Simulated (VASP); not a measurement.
TiSnS4:

```
Ti Sn S
1.0
     3.98883    0.00000    0.00000
    -1.99441    3.45443    0.00000
     0.00000    0.00000    8.49721
Ti Sn S
1 1 4
Direct
  0.00000 0.00000 0.00000
  0.00000 0.00000 0.50000
  0.33333 0.66667 0.74314
  0.33333 0.66667 0.25686
  0.66667 0.33333 0.74314
  0.66667 0.33333 0.25686
```

The cell was built by a generator and needn't be a form met in nature.

```yaml
Program: VASP 6.6.1
Task: relaxation of cell and atoms
Functional: PBE
Potentials_or_basis: VASP PAW PBE potentials, release 64 (Ti_sv, Sn_d, S)
Cutoff: 520 eV
k_mesh: 4 × 4 × 2
Occupations: gaussian, width 0.15 eV
Spin: no spin polarisation
```

At the start: pressure 3.9 GPa; volume 19.51 Å³/atom.

Q: How do energy, volume and symmetry change on relaxing?

A: Over 21 steps the energy falls by 589.0 meV/atom and the volume is 18.19 Å³/atom (-6.8 %); space group P6/mmm (No. 191, to 0.05 Å).

Step by step:
```
step  energy change (eV)  largest force (eV/Å)  pressure (GPa)  volume (Å³)
   1              0.0000                1.0420            3.87       117.08
   2             -1.9094                0.9941           -4.02       124.14
   3             -2.3703                0.9270           -6.81       127.39
   4             -3.1105                0.8556           -1.36       112.04
   5             -3.1294                0.5925            5.79       102.07
   6             -3.1680                0.6001            3.26       104.90
   7             -3.1751                0.7442            0.72       108.44
   8             -3.1806                0.6592            1.89       106.61
   9             -3.2885                0.3654            1.08       107.70
  10             -3.3662                0.0839           -0.07       109.13
  11             -3.4478                0.3444           -1.66       112.01
  12             -1.8186                6.3595           10.24       117.73
  13             -3.4673                0.3298           -1.75       112.34
  14             -3.3237                0.6459            0.47       115.04
  15             -3.4885                0.1909           -1.33       113.41
  16             -3.4959                0.0358           -1.56       113.02
  17             -3.3155                0.9368            4.81       107.37
  18             -3.5054                0.1559           -0.83       112.14
  19             -3.5205                0.0641            0.49       109.54
  20             -3.5209                0.0606            0.43       109.41
  21             -3.5339                0.0781            0.39       109.15
```

Final structure:
```cif
data_structure
_symmetry_space_group_name_H-M 'P 1'
_symmetry_Int_Tables_number 1
_cell_length_a 4.5659
_cell_length_b 4.5659
_cell_length_c 6.0457
_cell_angle_alpha 90.000
_cell_angle_beta 90.000
_cell_angle_gamma 120.000
_cell_volume 109.15
loop_
_atom_site_label
_atom_site_type_symbol
_atom_site_fract_x
_atom_site_fract_y
_atom_site_fract_z
_atom_site_occupancy
Ti1 Ti 0.00000 0.00000 0.00000 1
Sn1 Sn 0.00000 0.00000 0.50000 1
S1 S 0.33333 0.66667 0.80866 1
S2 S 0.33333 0.66667 0.19134 1
S3 S 0.66667 0.33333 0.80866 1
S4 S 0.66667 0.33333 0.19134 1
```

Caveat: the k mesh is coarse (spacing up to 0.45 Å⁻¹), so the values aren't converged; the relaxation stopped at a loose force limit of 0.08 eV/Å, so its end isn't a converged minimum.

The PBE cell relaxation behind this (6 atoms in its input) needed 3.6 min (wall time) on one MPI rank of Intel Xeon 6975P-C (Granite Rapids). Command: `mpirun -np 1 vasp_std > vasp.out`. The host was shared with other jobs.
